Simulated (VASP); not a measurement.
# LiBr: band edges against strain on one scale

LiBr, interface, 32 atoms in the cell. PBE, strained superlattice; PAW potentials Br, Li_sv (PBE set).

Units of each material: 4; Strain of each half: 0.01.

## Input

INCAR.step1:
```
ALGO = Normal
EDIFF = 1E-7
EDIFFG = -0.005
ENCUT = 750
IBRION = 2
ISIF = 3
ISMEAR = 0
KPAR = 4
LASPH = True
LCHARG = False
LREAL = False
LWAVE = False
NELM = 100
NSW = 30
PREC = Accurate
SIGMA = 0.05
```

INCAR.step2:
```
ALGO = Normal
EDIFF = 1E-6
ENCUT = 630
ISMEAR = 0
KPAR = 4
LASPH = True
LCHARG = False
LREAL = False
LVHAR = True
LWAVE = False
NELM = 100
PREC = Accurate
SIGMA = 0.05
```

INCAR.step4, as INCAR.step2 but for:
```
+ NCORE = 1
```

KPOINTS.step1:
```
k-points
0
Gamma
  7 7 7
```

KPOINTS.step2:
```
k-points
0
Gamma
  6 6 4
```

KPOINTS.step4:
```
k-points
0
Gamma
  6 6 1
```

POSCAR.step1:
```
LiBr
1.0
    0.0000000000      2.7506500000      2.7506500000
    2.7506500000      0.0000000000      2.7506500000
    2.7506500000      2.7506500000      0.0000000000
Br Li
1 1
Direct
    0.5000000000      0.5000000000      0.5000000000
    0.0000000000      0.0000000000      0.0000000000
```

POSCAR.step2:
```
LiBr
1.0
    3.8921309453      0.0000000000      0.0000000000
    0.0000000000      3.8921309453      0.0000000000
    0.0000000000      0.0000000000      5.4492613257
Br Li
2 2
Direct
    0.5000000000      0.5000000000      0.0000000000
    0.0000000000      0.0000000000      0.5000000000
    0.0000000000      0.0000000000      0.0000000000
    0.5000000000      0.5000000000      0.5000000000
```

POSCAR.step3:
```
LiBr
1.0
    3.8921309453      0.0000000000      0.0000000000
    0.0000000000      3.8921309453      0.0000000000
    0.0000000000      0.0000000000      5.5593474131
Br Li
2 2
Direct
    0.5000000000      0.5000000000      0.0000000000
    0.0000000000      0.0000000000      0.5000000000
    0.0000000000      0.0000000000      0.0000000000
    0.5000000000      0.5000000000      0.5000000000
```

POSCAR.step4:
```
LiBr
1.0
    3.8921309453      0.0000000000      0.0000000000
    0.0000000000      3.8921309453      0.0000000000
    0.0000000000      0.0000000000     44.0344349552
Br Li
16 16
Direct
    0.5000000000      0.5000000000      0.0000000000
    0.0000000000      0.0000000000      0.0618750000
    0.5000000000      0.5000000000      0.1237500000
    0.0000000000      0.0000000000      0.1856250000
    0.5000000000      0.5000000000      0.2475000000
    0.0000000000      0.0000000000      0.3093750000
    0.5000000000      0.5000000000      0.3712500000
    0.0000000000      0.0000000000      0.4331250000
    0.5000000000      0.5000000000      0.4950000000
    0.0000000000      0.0000000000      0.5581250000
    0.5000000000      0.5000000000      0.6212500000
    0.0000000000      0.0000000000      0.6843750000
    0.5000000000      0.5000000000      0.7475000000
    0.0000000000      0.0000000000      0.8106250000
    0.5000000000      0.5000000000      0.8737500000
    0.0000000000      0.0000000000      0.9368750000
    0.0000000000      0.0000000000      0.0000000000
    0.5000000000      0.5000000000      0.0618750000
    0.0000000000      0.0000000000      0.1237500000
    0.5000000000      0.5000000000      0.1856250000
    0.0000000000      0.0000000000      0.2475000000
    0.5000000000      0.5000000000      0.3093750000
    0.0000000000      0.0000000000      0.3712500000
    0.5000000000      0.5000000000      0.4331250000
    0.0000000000      0.0000000000      0.4950000000
    0.5000000000      0.5000000000      0.5581250000
    0.0000000000      0.0000000000      0.6212500000
    0.5000000000      0.5000000000      0.6843750000
    0.0000000000      0.0000000000      0.7475000000
    0.5000000000      0.5000000000      0.8106250000
    0.0000000000      0.0000000000      0.8737500000
    0.5000000000      0.5000000000      0.9368750000
```

Commands (each step's output is kept before the next begins):
```
cat potpaw_PBE.64/Br/POTCAR potpaw_PBE.64/Li_sv/POTCAR > POTCAR
cp INCAR.step1 INCAR
cp KPOINTS.step1 KPOINTS
cp POSCAR.step1 POSCAR
mpirun -np 4 vasp_std > vasp.out
rm WAVECAR CHG
cp INCAR.step2 INCAR
cp KPOINTS.step2 KPOINTS
cp POSCAR.step2 POSCAR
mpirun -np 4 vasp_std > vasp.out
rm WAVECAR CHG
cp POSCAR.step3 POSCAR
mpirun -np 4 vasp_std > vasp.out
rm WAVECAR CHG
cp INCAR.step4 INCAR
cp KPOINTS.step4 KPOINTS
cp POSCAR.step4 POSCAR
mpirun -np 4 vasp_std > vasp.out
```

## Result

- Valence top per relative strain along the stack (eV): -1.01
- Conduction bottom per relative strain (eV): -5.69
- Valence top by core potentials (eV): -1.01

Limits: the edges are the highest filled and the lowest empty level on the mesh run, without spin-orbit coupling; the atoms keep their relative places in the strained layers; where strain splits an edge, another branch can lead in the pressed half than in the stretched one.

VASP 6.6.1 took 242 s on 4 cores (AMD EPYC 9R45 (Zen 5)), a shared host.
